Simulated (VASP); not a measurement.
# BaB3 (Fm-3m) in VASP: single point with PBE

Aim: the single point of BaB3 with PBE.

Program: VASP 6.6.1. These are calculated values, not measurements. Logs are shortened: lines on timing, memory, paths and dates and some standing lists are left out, and cuts for length are marked.

### Step 1. The cell of the first run

Symmetry: Fm-3m, No. 225, cubic system. Conventional cell: a = 6.278 Å, b = 6.278 Å, c = 6.278 Å, α = 90.00°, β = 90.00°, γ = 90.00°. Ba (site symmetry m-3m) has 8 B at 2.72 Å as nearest neighbours. Around B (site symmetry m-3m) lie 8 B at 2.72 Å. B (site symmetry -43m) has 4 Ba at 2.72 Å and 4 B at 2.72 Å as nearest neighbours.

The cell was built by a generator and needn't be a form met in nature.

### Step 2. Single point, PBE (species swapped into the Mg3In type (I4/mmm, No. 139))

Contents of INCAR:

```
SYSTEM = BaB3
ALGO = Fast
EDIFF = 1E-6
ENCUT = 520
GGA = PE
ISIF = 2
ISMEAR = 0
LASPH = .True.
LCHARG = .False.
LREAL = .False.
LWAVE = .False.
NBANDS = 18
NELM = 100
PREC = Accurate
SIGMA = 0.1
```

Contents of KPOINTS:

```
k-points
0
Gamma
  16 16 16
  0 0 0
```

Contents of POSCAR:

```
BaB3
1.0
   -2.2194364612      2.2194364612      3.1389146148
    2.2194364612     -2.2194364612      3.1389146148
    2.2194364612      2.2194364612     -3.1389146148
Ba B
1 3
Direct
    0.0000000000      0.0000000000      0.0000000000
    0.5000000000      0.5000000000      0.0000000000
    0.7500000000      0.2500000000      0.5000000000
    0.2500000000      0.7500000000      0.5000000000
```

Potentials or basis: VASP PAW PBE potentials, release 64 (Ba_sv, B).

The run is started by

```console
$ cat potpaw_PBE.64/Ba_sv/POTCAR potpaw_PBE.64/B/POTCAR > POTCAR
$ mpirun -np 1 vasp_std > vasp.out
```

OUTCAR:

```text
SYSTEM = BaB3
   EDIFF = 1E-6
   ENCUT = 520
   GGA = PE
   ISIF = 2
   ISMEAR = 0
   LASPH = .True.
   LREAL = .False.
   NELM = 100
   PREC = Accurate

 ion  position               nearest neighbor table
   1  0.000  0.000  0.000-   3 2.72   4 2.72   3 2.72   4 2.72   3 2.72   4 2.72   3 2.72   4 2.72
                             2 3.14   2 3.14   2 3.14   2 3.14   2 3.14   2 3.14
   2  0.500  0.500  0.000-   1 3.14   1 3.14   1 3.14   1 3.14   1 3.14   1 3.14
   3  0.750  0.250  0.500-   1 2.72   1 2.72   1 2.72   1 2.72
   4  0.250  0.750  0.500-   1 2.72   1 2.72   1 2.72   1 2.72

  LATTYP: Found a body centered tetragonal cell.
 ALAT       =     4.4388729224
 C/A-ratio  =     1.4142845131

  Lattice vectors:

 A1 = (  -2.2194364612,   2.2194364612,   3.1389146148)
 A2 = (   2.2194364612,  -2.2194364612,   3.1389146148)
 A3 = (   2.2194364612,   2.2194364612,  -3.1389146148)

Analysis of symmetry for initial positions (statically):
=====================================================================
 Subroutine PRICEL returns:
 Original cell was already a primitive cell.

 Routine SETGRP: Setting up the symmetry group for a
 body centered tetragonal supercell.

 Subroutine GETGRP returns: Found 16 space group operations
 (whereof 16 operations were pure point group operations)
 out of a pool of 16 trial point group operations.

The static configuration has the point symmetry D_4h.

Analysis of symmetry for dynamics (positions and initial velocities):
=====================================================================
 Subroutine PRICEL returns:
 Original cell was already a primitive cell.

 Routine SETGRP: Setting up the symmetry group for a
 body centered tetragonal supercell.

 Subroutine GETGRP returns: Found 16 space group operations
 (whereof 16 operations were pure point group operations)
 out of a pool of 16 trial point group operations.

The dynamic configuration has the point symmetry D_4h.

 Subroutine INISYM returns: Found 16 space group operations
 (whereof 16 operations are pure point group operations),
 and found     1 'primitive' translations

----------------------------------------------------------------------------------------

                                     Primitive cell

  volume of cell :      61.8479

  direct lattice vectors                    reciprocal lattice vectors
    -2.219436461  2.219436461  3.138914615     0.000000000  0.225282412  0.159290730
     2.219436461 -2.219436461  3.138914615     0.225282412  0.000000000  0.159290730
     2.219436461  2.219436461 -3.138914615     0.225282412  0.225282412  0.000000000

  length of vectors
     4.438984272  4.438984272  4.438984272     0.275908865  0.275908865  0.318597443

  position of ions in fractional coordinates (direct lattice)
     0.000000000  0.000000000  0.000000000
     0.500000000  0.500000000  0.000000000
     0.750000000  0.250000000  0.500000000
     0.250000000  0.750000000  0.500000000

  ion indices of the primitive-cell ions
   primitive index   ion index
                 1           1
                 2           2
                 3           3
                 4           4

----------------------------------------------------------------------------------------

 KPOINTS: k-points

Automatic generation of k-mesh.
 Grid dimensions read from file:
 generate k-points for:   16   16   16

 Generating k-lattice:

  Cartesian coordinates                     Fractional coordinates (reciprocal lattice)
     0.000000000  0.014080151  0.009955671     0.062500000 -0.000000000  0.000000000
     0.014080151  0.000000000  0.009955671    -0.000000000  0.062500000  0.000000000
     0.014080151  0.014080151  0.000000000     0.000000000  0.000000000  0.062500000

  Length of vectors
     0.017244304  0.017244304  0.019912340

  Shift w.r.t. Gamma in fractional coordinates (k-lattice)
     0.000000000  0.000000000  0.000000000

 Subroutine IBZKPT returns following result:
 ===========================================

 Found    349 irreducible k-points:

 Following reciprocal coordinates:
            Coordinates               Weight
  0.000000  0.000000  0.000000      1.000000
  0.062500 -0.000000  0.000000      8.000000
  0.125000 -0.000000  0.000000      8.000000
  0.187500 -0.000000  0.000000      8.000000
  0.250000 -0.000000  0.000000      8.000000
  0.312500  0.000000  0.000000      8.000000
[... 16 lines left out ...]
 -0.125000  0.062500 -0.000000     16.000000
 -0.062500  0.062500  0.000000      4.000000
 [... further k-points ...]
   k-points           NKPTS =    349   k-points in BZ     NKDIM =    349   number of bands    NBANDS=     18
   number of dos      NEDOS =    301   number of ions     NIONS =      4
   total plane-waves  NPLWV =  46656
   dimension x,y,z NGX =    36 NGY =   36 NGZ =   36
   dimension x,y,z NGXF=    72 NGYF=   72 NGZF=   72
   ions per type =               1   3
   NGX,Y,Z   is equivalent  to a cutoff of  13.48, 13.48, 13.48 a.u.
   NGXF,Y,Z  is equivalent  to a cutoff of  26.96, 26.96, 26.96 a.u.
 SYSTEM =  BaB3
   PREC   = accura    normal or accurate (medium, high low for compatibility)
   ISTART =      0    job   : 0-new  1-cont  2-samecut
   ICHARG =      2    charge: 1-file 2-atom 10-const
   ISPIN  =      1    spin polarized calculation?
   LNONCOLLINEAR =      F non collinear calculations
   LSORBIT =      F    spin-orbit coupling
   LASPH  =      T    aspherical Exc in radial PAW
   ENCUT  =  520.0 eV  38.22 Ry    6.18 a.u.   8.25  8.25  8.25*2*pi/ulx,y,z
   NELM   =    100;   NELMIN=  2; NELMDL= -5     # of ELM steps
   EDIFF  = 0.1E-05   stopping-criterion for ELM
   LREAL  =      F    real-space projection
   EDIFFG = 0.1E-04   stopping-criterion for IOM
   NSW    =      0    number of steps for IOM
   IBRION =     -1    ionic relax: 0-MD 1-quasi-New 2-CG
   NFREE  =      0    steps in history (QN), initial steepest desc. (CG)
   ISIF   =      2    stress and relaxation
   ISYM   =      2    0-nonsym 1-usesym 2-fastsym
   POTIM  = 0.5000    time-step for ionic-motion
   TEBEG  =    0.0;   TEEND  =   0.0 temperature during run
   PSTRESS=    0.0 pullay stress
   NELECT =      19.0000    total number of electrons
   NUPDOWN=      -1.0000    fix difference up-down
   EMIN   =  10.00;   EMAX   =-10.00  energy-range for DOS
   EFERMI =   0.00;   METHOD = LEGACY
   ISMEAR =     0;   SIGMA  =   0.10  broadening in eV -4-tet -1-fermi 0-gaus
   EFERMI_NEDOS =   21; number of points for ismear=-14 and -15
   IALGO  =     68    algorithm
   IMIX   =      4    mixing-type and parameters
     AMIX     =   0.40;   BMIX     =  1.00
     AMIX_MAG =   1.60;   BMIX_MAG =  1.00
  volume/ion in A,a.u.               =      15.46       104.34
  Fermi-wavevector in a.u.,A,eV,Ry     =   1.104632  2.087452 16.601998  1.220212
  Thomas-Fermi vector in A             =   2.241108
   LORBIT       =      0    0 simple, 1 ext, 2 COOP (PROOUT), +10 PAW based schemes
   GGA     = PE    functional components
   LHFCALC =     F    Hartree Fock is set to
   AEXX    =    0.0000 exact exchange contribution
   IVDW    =     0    specifies the selected vdW correction
   LEPSILON=     F    determine dielectric tensor
   LRPA    =     F    only Hartree local field effects (RPA)
 non-spin polarized calculation
 RMM-DIIS sequential band-by-band and
 Gauss-broadening in eV      SIGMA  =   0.10
  energy-cutoff  :      520.00
  volume of cell :       61.85
 maximum number of plane-waves:      1687
 NGX is ok and might be reduce to    36
   NGX = 17   NGY = 17   NGZ = 17

 number of electron      18.9999999 magnetization

 Free energy of the ion-electron system (eV)
  ---------------------------------------------------
  ext. energy  EPLUGINS =         0.00000000
  ---------------------------------------------------
  free energy    TOTEN  =       -13.67666051 eV

  energy without entropy =      -13.66885594  energy(sigma->0) =      -13.67275823

 E-fermi :   3.4978     XC(G=0): -10.4606

 val. band max:        3.4928950031   @ k =   0.5000   0.5000   0.2500
 cond. band min:       3.5143320805   @ k =  -0.1875   0.5000   0.1875
 fundamental gap:      0.0214370774
 Fermi energy:         3.4977891496

 k-point     1 :       0.0000    0.0000    0.0000
  band No.  band energies     occupation
      1     -22.7007      2.00000
      2      -7.9987      2.00000
      3      -7.9986      2.00000
      4      -7.9986      2.00000
      5      -5.2406      2.00000
      6       0.2645      2.00000
[... 10 lines left out ...]
     17       8.7206      0.00000
     18       8.7206      0.00000

 k-point     2 :       0.0625   -0.0000    0.0000
  band No.  band energies     occupation
      1     -22.6974      2.00000
      2      -8.0889      2.00000
      3      -8.0047      2.00000
      4      -8.0047      2.00000
      5      -5.1223      2.00000
      6       0.0151      2.00000
[... 10 lines left out ...]
     17       8.6840      0.00000
     18       8.6841      0.00000

 k-point     3 :       0.1250   -0.0000    0.0000
  band No.  band energies     occupation
      1     -22.6878      2.00000
      2      -8.3154      2.00000
      3      -8.0219      2.00000
      4      -8.0219      2.00000
      5      -4.8152      2.00000
      6      -0.4184      2.00000
[... 10 lines left out ...]
     17       8.5685      0.00000
     18       8.5686      0.00000

 k-point     4 :       0.1875   -0.0000    0.0000
  band No.  band energies     occupation
      1     -22.6733      2.00000
      2      -8.5988      2.00000
      3      -8.0472      2.00000
      4      -8.0472      2.00000
      5      -4.4101      2.00000
      6      -0.8240      2.00000
[... 10 lines left out ...]
     17       8.6615      0.00000
     18       8.6621      0.00000

 k-point     5 :       0.2500   -0.0000    0.0000
  band No.  band energies     occupation
      1     -22.6561      2.00000
      2      -8.8803      2.00000
      3      -8.0765      2.00000
      4      -8.0764      2.00000
      5      -3.9877      2.00000
      6      -1.1487      2.00000
[... 10 lines left out ...]
     17       9.4912      0.00000
     18       9.4918      0.00000

 k-point     6 :       0.3125    0.0000    0.0000
  band No.  band energies     occupation
      1     -22.6389      2.00000
      2      -9.1252      2.00000
      3      -8.1051      2.00000
      4      -8.1051      2.00000
      5      -3.6167      2.00000
      6      -1.3713      2.00000
[... 10 lines left out ...]
     17      10.3886      0.00000
     18      10.3893      0.00000

 k-point     7 :       0.3750   -0.0000    0.0000
  band No.  band energies     occupation
      1     -22.6241      2.00000
      2      -9.3124      2.00000
      3      -8.1290      2.00000
      4      -8.1289      2.00000
      5      -3.3508      2.00000
      6      -1.4898      2.00000
[... 10 lines left out ...]
     17      11.2608      0.00000
     18      11.2616      0.00000

 k-point     8 :       0.4375   -0.0000    0.0000
  band No.  band energies     occupation
      1     -22.6142      2.00000
      2      -9.4294      2.00000
      3      -8.1447      2.00000
      4      -8.1446      2.00000
      5      -3.2068      2.00000
      6      -1.5313      2.00000
[... 10 lines left out ...]
     17      11.9541      0.00000
     18      11.9863      0.00000
[... 229 lines left out ...]
     17      10.5998      0.00000
     18      11.4280      0.00000

 k-point    20 :      -0.3125    0.0625   -0.0000
  band No.  band energies     occupation
      1     -22.6424      2.00000
      2      -9.0468      2.00000
      3      -8.1309      2.00000
      4      -8.1113      2.00000
      5      -3.6614      2.00000
      6      -1.3236      2.00000
[... 10 lines left out ...]
     17       9.6958      0.00000
     18      10.6092      0.00000

 k-point    21 :      -0.2500    0.0625   -0.0000
  band No.  band energies     occupation
      1     -22.6596      2.00000
      2      -8.7972      2.00000
      3      -8.1024      2.00000
      4      -8.0770      2.00000
      5      -4.0553      2.00000
      6      -1.0790      2.00000
[... 10 lines left out ...]
     17       8.8360      0.00000
     18       9.7442      0.00000

 k-point    22 :      -0.1875    0.0625   -0.0000
  band No.  band energies     occupation
      1     -22.6759      2.00000
      2      -8.5235      2.00000
      3      -8.0707      2.00000
      4      -8.0484      2.00000
      5      -4.4721      2.00000
      6      -0.7531      2.00000
[... 10 lines left out ...]
     17       8.4915      0.00000
     18       8.9320      0.00000

 k-point    23 :      -0.1250    0.0625   -0.0000
  band No.  band energies     occupation
      1     -22.6887      2.00000
      2      -8.2668      2.00000
      3      -8.0408      2.00000
      4      -8.0297      2.00000
      5      -4.8416      2.00000
      6      -0.3789      2.00000
[... 10 lines left out ...]
     17       8.4666      0.00000
     18       8.6015      0.00000

 k-point    24 :      -0.0625    0.0625    0.0000
  band No.  band energies     occupation
      1     -22.6962      2.00000
      2      -8.0967      2.00000
      3      -8.0175      2.00000
      4      -8.0175      2.00000
      5      -5.0836      2.00000
      6      -0.0481      2.00000
[... 10 lines left out ...]
     17       8.6127      0.00000
     18       8.6129      0.00000

 [... further k-points ...]
[... 5 lines left out ...]
  --------------------------------------------------------------------------------------
  -------------------------------------------------------------------------------------
  Total        0.8342995      0.8342995      0.8322725      0.0000000      0.0000000     -0.0000000
  in kB       21.6126306     21.6126306     21.5601218      0.0000000      0.0000000     -0.0000000
  external PRESSURE =      21.5951277 kB  Pullay stress =       0.0000000 kB

 VOLUME and BASIS-vectors are now :
 -----------------------------------------------------------------------------
  energy-cutoff  :      520.00
  volume of cell :       61.85
      direct lattice vectors                 reciprocal lattice vectors
    -2.219436461  2.219436461  3.138914615     0.000000000  0.225282412  0.159290730
     2.219436461 -2.219436461  3.138914615     0.225282412  0.000000000  0.159290730
     2.219436461  2.219436461 -3.138914615     0.225282412  0.225282412  0.000000000

 POSITION                                       TOTAL-FORCE (eV/Angst)
 -----------------------------------------------------------------------------------
      0.00000      0.00000      0.00000        -0.000000     -0.000000     -0.000000
      0.00000      0.00000      3.13891        -0.000000     -0.000000     -0.000000
      0.00000      2.21944      1.56946         0.000000      0.000000      0.000000
      2.21944      0.00000      1.56946        -0.000000     -0.000000      0.000000
 -----------------------------------------------------------------------------------
    total drift:                               -0.000000      0.000000      0.000000

  FREE ENERGIE OF THE ION-ELECTRON SYSTEM (eV)
  ---------------------------------------------------
  free  energy   TOTEN  =       -13.6766605150 eV

  energy  without entropy=      -13.6688559395  energy(sigma->0) =      -13.67275823
```

It took 3.9 min on 1 thread of Intel Xeon Platinum 8488C (Sapphire Rapids), shared host; peak memory 0.49 GiB.

What came out:

| Quantity | Value |
| --- | --- |
| Free energy | -13.6767 eV |
| Pressure | 2.2 GPa |
| Band gap on the k mesh | none (metal or under the smearing width) |

Levels at points of the mesh, in eV from the Fermi level:
```
           k point  band 6  band 7  band 8  band 9  band 10  band 11  band 12  band 13
(0.00, 0.00, 0.00)   -3.23   -2.13   -2.13   -2.13    -0.78    -0.07    -0.07    -0.07
(0.50, 0.00, 0.00)   -5.04   -2.73   -2.48   -2.48     0.60     1.60     1.60     2.64
(0.50, 0.50, 0.00)   -5.66   -3.89   -1.00   -1.00     1.39     1.75     1.75     3.39
(0.50, 0.50, 0.50)   -5.66   -3.89   -1.00   -1.00     1.39     1.75     1.75     3.39
```

The run has no spin-orbit coupling, so splittings on Ba are missing.
